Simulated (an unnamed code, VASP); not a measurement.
## GaAsH2 (GaAs wire along [110], 8 atoms a period, H-terminated) in two plane-wave programs

Wanted: the spread between two codes on one cell, functional and k mesh. The cell is taken from a series of runs on this material, whose earlier steps may have relaxed, scaled, displaced or heated it; both programs get it as it stands.

Calculated with the unnamed code; plane waves, with VASP 6.6.1 beside it; PBE, spin-orbit coupling.

## Step 1: Starting point

The cell holds 16 atoms: 8 H, 4 Ga and 4 As. Its edges and angles: a = 15.795 Å, b = 13.446 Å, c = 4.144 Å, α = 90.0°, β = 90.0°, γ = 90.0°. Vacuum lies along a and b. The structure's axis is c.

Coordinates:

```cif
data_structure
_symmetry_space_group_name_H-M 'P 1'
_symmetry_Int_Tables_number 1
_cell_length_a 15.7950
_cell_length_b 13.4460
_cell_length_c 4.1445
_cell_angle_alpha 90.000
_cell_angle_beta 90.000
_cell_angle_gamma 90.000
_cell_volume 880.20
loop_
_atom_site_label
_atom_site_type_symbol
_atom_site_fract_x
_atom_site_fract_y
_atom_site_fract_z
_atom_site_occupancy
H1 H 0.40502 0.24503 0.00000 1
H2 H 0.22492 0.60300 0.50000 1
H3 H 0.22492 0.39700 0.50000 1
H4 H 0.60341 0.73273 0.50000 1
H5 H 0.60341 0.26727 0.50000 1
H6 H 0.40502 0.75497 0.00000 1
H7 H 0.78464 0.58514 0.00000 1
H8 H 0.78464 0.41486 0.00000 1
Ga9 Ga 0.44901 0.34927 0.00000 1
Ga10 Ga 0.27121 0.50000 0.50000 1
Ga11 Ga 0.63135 0.50000 0.50000 1
Ga12 Ga 0.44901 0.65073 0.00000 1
As13 As 0.54107 0.64591 0.50000 1
As14 As 0.54107 0.35409 0.50000 1
As15 As 0.36412 0.50000 0.00000 1
As16 As 0.72138 0.50000 0.00000 1
```

## Step 2: unnamed code: single point, PBE, spin-orbit coupling

The unnamed code runs on its fully relativistic PAW (standard-fr) files.

A single point takes one fixed geometry, so differences don't come from the geometry; what else differs is listed under the comparison.

Contents of input.yaml:

```yaml
crystal:
  lattice:
    - [15.795, 0.0, 0.0]
    - [0.0, 13.446, 0.0]
    - [0.0, 0.0, 4.1444656179]
  atoms:
    - { symbol: H, position: [0.405019767, 0.245033809, 0.0] }
    - { symbol: Ga, position: [0.449009037, 0.349269119, 0.0] }
    - { symbol: H, position: [0.22492104, 0.603003565, 0.5] }
    - { symbol: H, position: [0.22492104, 0.396996435, 0.5] }
    - { symbol: Ga, position: [0.271209671, 0.5, 0.5] }
    - { symbol: As, position: [0.541071477, 0.645912801, 0.5] }
    - { symbol: As, position: [0.541071477, 0.354087199, 0.5] }
    - { symbol: H, position: [0.603408082, 0.732729074, 0.5] }
    - { symbol: H, position: [0.603408082, 0.267270926, 0.5] }
    - { symbol: Ga, position: [0.631350472, 0.5, 0.5] }
    - { symbol: As, position: [0.364117334, 0.5, 0.0] }
    - { symbol: H, position: [0.405019767, 0.754966191, 0.0] }
    - { symbol: Ga, position: [0.449009037, 0.650730881, 0.0] }
    - { symbol: As, position: [0.721377865, 0.5, 0.0] }
    - { symbol: H, position: [0.784636397, 0.585138347, 0.0] }
    - { symbol: H, position: [0.784636397, 0.414861653, 0.0] }
kpoints:
  mp_grid: { grid: [1, 1, 13] }
  band_path: { path: ["Γ", Z], npoints: 50 }
scf:
  occupations: { method: fermi_dirac, width: 0.05 }
hamiltonian:
  xc: pbe
  pseudopotentials: { kind: paw_fr }
magnetization:
  noncollinear: true
  spin_orbit: true
```

On the command line:

```console
$ dft run input.yaml --threads 4 --pin off --max-ram 16384MiB --backend cpu --events-out ev --progress --plain --runs-dir out
```

Numbers of over 12 decimals in the logs are rounded to 6 here.

Output:

```text
Engine: dft, aarch64-unknown-linux-gnu
Pseudopotentials: kind: paw_fr
Pseudopotential: H, paw_fr, valence charge 1, recommended cutoff 420 eV (normal), H.paw#standard-fr
Pseudopotential: Ga, paw_fr, valence charge 13, recommended cutoff 420 eV (normal), Ga.paw#standard-fr
Pseudopotential: As, paw_fr, valence charge 15, recommended cutoff 420 eV (normal), As.paw#standard-fr
Functional definition: PBE
  parameter kappa = 0.804
  parameter beta = 0.066725
  exchange = pbe_x(kappa = kappa, mu = beta*pi^2/3)
  correlation = pbe_c(beta = beta)
non-collinear run that drives no moment, with spin-orbit: no starting moment large enough to seed its density (crystal.atoms[].spin), no starting occupations that ask for one, no magnetisation constraint and no magnetic field, so the semilocal B_xc is pinned to zero
Crystal: 16 atoms, lattice volume = 880.200 Å³
Basis set: ecut = 420 eV, 17177 PW (Γ)
Bands: 152, of which v1, the nominal top of the filled ones, is band 120 counted from 1 (119 counted from 0)
Symmetry: 4 space group operations + 4 with time reversal
Magnetic group: BNS 25.58 (UNI 156), of the structure as read, at distance tolerance 9.6e-5 Å
k-points: 7 of 13
Projection manifold: j_resolved (fully-relativistic pseudo-atomic orbitals)
Non-local potential: H, projectors of the file, l = 0: 2, l = 1: 2
Non-local potential: Ga, projectors of the file, l = 0: 2, l = 1: 4, l = 2: 6, l = 3: 2
Non-local potential: As, projectors of the file, l = 0: 2, l = 1: 4, l = 2: 6, l = 3: 2
PAW form: soft (Blöchl's): semilocal exchange-correlation on the pseudo side does not see the compensation charge
PAW one-centre angular grid: H, 110 points (default); XC on 64 Gauss nodes
PAW one-centre angular grid: Ga, 590 points (default); XC on 64 Gauss nodes
PAW one-centre angular grid: As, 590 points (default); XC on 64 Gauss nodes
Initial density: superposition of atomic densities (neutral atoms: chi_scale 0, normalization atom)
Initial wavefunctions: pseudopotential atomic-orbital guess
Functional: x = pbe(κ = 0.804, μ = 0.219515), c = pbe(β = 0.066725)
SCF iter   1: F=—  HF=-34686.988478 eV  |F-HF|=—  |Δ(HF+E_count)|=         —  Δρ=3.07e-2  dr2=8.94e0  dr2_m=0.00e0 (ungated)  ethr=3.10e-3  |M|=0.00e0 ∫|m|=0.00e0 μB  |m|>n=0.0e0 m-floor=0.0e0 τ_xc=0.0e0  β_m=0.30  ⟨swp⟩=7.0  Hψ=5143  notcnv=0  defer=58
preconditioner: auto → Resta (q_TF=auto, 1.957 Å⁻¹)  ε∞=1.7  [insulator: Δε(μ)=2.570 eV  Ē_g=13.844 eV  σ=0.050 eV  W_gap=1.00  n_scr=118 (ndim 8)  ℏωp=11.2 eV  f_vac=0.631  D(μ)=0.00/eV (n_scr^D=0)  ε∞_Penn≈1.7  vacuum switching on, ρ_ref=1.4e-2 e/Å³]
spin=Noncollinear: Resta preconditioning applied to the charge; magnetization (m_x, m_y, m_z) channels mix plain (no charge-response kernel on spin).
SCF iter   2: F=—  HF=-34685.139241 eV  |F-HF|=—  |Δ(HF+E_count)|=    1.85e0  Δρ=1.98e-2  dr2=3.27e0  dr2_m=0.00e0 (ungated)  ethr=3.10e-3  |M|=0.00e0 ∫|m|=0.00e0 μB  |m|>n=0.0e0 m-floor=0.0e0 τ_xc=0.0e0  β_m=0.51  ⟨swp⟩=3.0  Hψ=1425  notcnv=0  defer=174
SCF iter   3: F=—  HF=-34684.176392 eV  |F-HF|=—  |Δ(HF+E_count)|=   9.63e-1  Δρ=4.13e-3  dr2=2.23e-1  dr2_m=0.00e0 (ungated)  ethr=2.72e-3  |M|=0.00e0 ∫|m|=0.00e0 μB  |m|>n=0.0e0 m-floor=0.0e0 τ_xc=0.0e0  β_m=0.50  ⟨swp⟩=3.1  Hψ=1472  notcnv=0  defer=176
SCF iter   4: F=—  HF=-34684.137319 eV  |F-HF|=—  |Δ(HF+E_count)|=   3.91e-2  Δρ=1.33e-3  dr2=1.38e-2  dr2_m=0.00e0 (ungated)  ethr=1.86e-4  |M|=0.00e0 ∫|m|=0.00e0 μB  |m|>n=0.0e0 m-floor=0.0e0 τ_xc=0.0e0  β_m=0.58  ⟨swp⟩=3.7  Hψ=1592  notcnv=0  defer=178
SCF iter   5: F=—  HF=-34684.139504 eV  |F-HF|=—  |Δ(HF+E_count)|=   2.18e-3  Δρ=5.05e-4  dr2=1.95e-3  dr2_m=0.00e0 (ungated)  ethr=1.15e-5  |M|=0.00e0 ∫|m|=0.00e0 μB  |m|>n=0.0e0 m-floor=0.0e0 τ_xc=0.0e0  β_m=0.58  ⟨swp⟩=2.0  Hψ=1720  notcnv=0  defer=178
SCF iter   6: F=—  HF=-34684.139822 eV  |F-HF|=—  |Δ(HF+E_count)|=   3.18e-4  Δρ=1.42e-4  dr2=1.61e-4  dr2_m=0.00e0 (ungated)  ethr=1.63e-6  |M|=0.00e0 ∫|m|=0.00e0 μB  |m|>n=0.0e0 m-floor=0.0e0 τ_xc=0.0e0  β_m=0.61  ⟨swp⟩=2.0  Hψ=1444  notcnv=0  defer=178
SCF iter   7: F=—  HF=-34684.139938 eV  |F-HF|=—  |Δ(HF+E_count)|=   1.16e-4  Δρ=4.95e-5  dr2=1.53e-5  dr2_m=0.00e0 (ungated)  ethr=1.34e-7  |M|=0.00e0 ∫|m|=0.00e0 μB  |m|>n=0.0e0 m-floor=0.0e0 τ_xc=0.0e0  β_m=0.61  ⟨swp⟩=2.0  Hψ=1444  notcnv=0  defer=178
SCF iter   8: F=—  HF=-34684.140043 eV  |F-HF|=—  |Δ(HF+E_count)|=   1.05e-4  Δρ=1.49e-5  dr2=2.17e-6  dr2_m=0.00e0 (ungated)  ethr=1.27e-8  |M|=0.00e0 ∫|m|=0.00e0 μB  |m|>n=0.0e0 m-floor=0.0e0 τ_xc=0.0e0  β_m=0.61  ⟨swp⟩=2.0  Hψ=1470  notcnv=0  defer=178
SCF iter   9: F=—  HF=-34684.140044 eV  |F-HF|=—  |Δ(HF+E_count)|=   1.20e-6  Δρ=5.39e-6  dr2=3.05e-7  dr2_m=0.00e0 (ungated)  ethr=1.81e-9  |M|=0.00e0 ∫|m|=0.00e0 μB  |m|>n=0.0e0 m-floor=0.0e0 τ_xc=0.0e0  β_m=0.67  ⟨swp⟩=2.0  Hψ=1444  notcnv=0  defer=178
SCF iter  10: F=-34684.140044 eV  HF=-34684.140044 eV  |F-HF|=3.36e-8  |Δ(HF+E_count)|=   3.27e-7  Δρ=1.58e-6  dr2=6.40e-8  dr2_m=0.00e0 (ungated)  ethr=8.33e-11  |M|=0.00e0 ∫|m|=0.00e0 μB  |m|>n=0.0e0 m-floor=0.0e0 τ_xc=0.0e0  ⟨swp⟩=16.1  Hψ=6321  notcnv=0
SCF 1 converged in 10 iterations: F = -34684.140044 eV  dr2 = 6.40e-8
  greatest PAW one-centre occupation: 0.999 electrons in one spin orbital (limit 2), on the As atom at site 13 (counted from 0), in its partial waves of l = 2
NSCF: frozen V_eff on 51 k-points
SCF converged after 10 iterations
Magnetization: |M| = 0.0000 μB,  M = (+0.0000, +0.0000, +0.0000) μB
Absolute magnetization: 0.0000 μB (∫|m|)
  site 0: m = (+0.0000, +0.0000, +0.0000) μB, |m| = 0.0000 μB  (R = 0.65 Å)
  site 1: m = (+0.0000, +0.0000, +0.0000) μB, |m| = 0.0000 μB  (R = 0.65 Å)
  site 2: m = (+0.0000, +0.0000, +0.0000) μB, |m| = 0.0000 μB  (R = 0.65 Å)
  site 3: m = (+0.0000, +0.0000, +0.0000) μB, |m| = 0.0000 μB  (R = 0.65 Å)
  site 4: m = (+0.0000, +0.0000, +0.0000) μB, |m| = 0.0000 μB  (R = 0.65 Å)
  site 5: m = (+0.0000, +0.0000, +0.0000) μB, |m| = 0.0000 μB  (R = 0.63 Å)
  site 6: m = (+0.0000, +0.0000, +0.0000) μB, |m| = 0.0000 μB  (R = 0.63 Å)
  site 7: m = (+0.0000, +0.0000, +0.0000) μB, |m| = 0.0000 μB  (R = 0.63 Å)
  site 8: m = (+0.0000, +0.0000, +0.0000) μB, |m| = 0.0000 μB  (R = 0.63 Å)
  site 9: m = (+0.0000, +0.0000, +0.0000) μB, |m| = 0.0000 μB  (R = 1.00 Å)
  site 10: m = (+0.0000, +0.0000, +0.0000) μB, |m| = 0.0000 μB  (R = 1.00 Å)
  site 11: m = (+0.0000, +0.0000, +0.0000) μB, |m| = 0.0000 μB  (R = 0.65 Å)
  site 12: m = (+0.0000, +0.0000, +0.0000) μB, |m| = 0.0000 μB  (R = 0.65 Å)
  site 13: m = (+0.0000, +0.0000, +0.0000) μB, |m| = 0.0000 μB  (R = 0.63 Å)
  site 14: m = (+0.0000, +0.0000, +0.0000) μB, |m| = 0.0000 μB  (R = 0.63 Å)
  site 15: m = (+0.0000, +0.0000, +0.0000) μB, |m| = 0.0000 μB  (R = 0.63 Å)
Free energy (F): -34684.140044 eV
Harris-Foulkes:  -34684.140044 eV  (|F-HF|=3.36e-8)
Internal energy: -34684.140044 eV  (E = F + TS)
E sigma→0 (E₀):  -34684.140044 eV
Entropy (-TS):   -0.000000 eV (-0.000 meV/atom)
Fermi energy:    -1.453734 eV
--- Per-component energies (eV) ---
  E_band       = -2424.505801
  E_kinetic    = 975.456450
  E_local      = -56053.356925  (includes V_loc(G=0)·N_el)
  E_nonlocal   = -969.828938
  E_hartree    = 27490.687760
  E_xc         = -659.534817
  E_vxc        = -634.018491  (∫ρ·V_xc dr)
  E_paw        = -15303.341450  (= ΣΔE_a)
  E_vpaw       = -724.148388  (= ΣTr[D̂ρ^β])
  E_aug_tail   = -0.009742  (compensation charges beyond the density's cutoff)
  E_ewald      = 9835.787618
  E_smearing   = -0.000000  (= −TS)
  E_closure    = -0.000000  (closes the sum)
  Σ components = -34684.140044   (vs F -34684.140044, Δ=0.00e0)
--- Band table (eV; the first three rows and the last of 7) ---
  k-point 0: bands = [... 116 lower, -2.9361, -2.9361, -2.1323, -2.1323, -0.7789, -0.7789, 0.0068, 0.0068, ... 28 higher]
  k-point 1: bands = [... 116 lower, -2.9484, -2.8875, -2.3445, -2.2667, -0.4805, -0.4797, 0.2476, 0.2685, ... 28 higher]
  k-point 2: bands = [... 116 lower, -3.1120, -3.0773, -2.5800, -2.4824, 0.1239, 0.1327, 0.5875, 0.6168, ... 28 higher]
  k-point 6: bands = [... 116 lower, -3.5176, -3.5019, -3.3728, -3.3497, 0.3444, 0.3476, 0.5293, 0.5350, ... 28 higher]
```

Elapsed: 21 min, on 4 threads of Arm Neoverse N1, shared host; peak memory 9.7 GiB.

(Continued in part 2 of 2.)

[Lines on the potential files, build, host, timing and source positions are cut from VASP's logs without a mark.]

[Logs are printed without paths, hosts, clocks, repeated set-up lines and the standing remarks that a program may print on its own settings, such as how far it seeks lower states.]

[Hosts, paths, dates, database ids (printed as entryN), source tags and the programs' standing remarks are cut or masked in the printed files.]

[VASP runs that did not converge can be left out without a line of their own.]
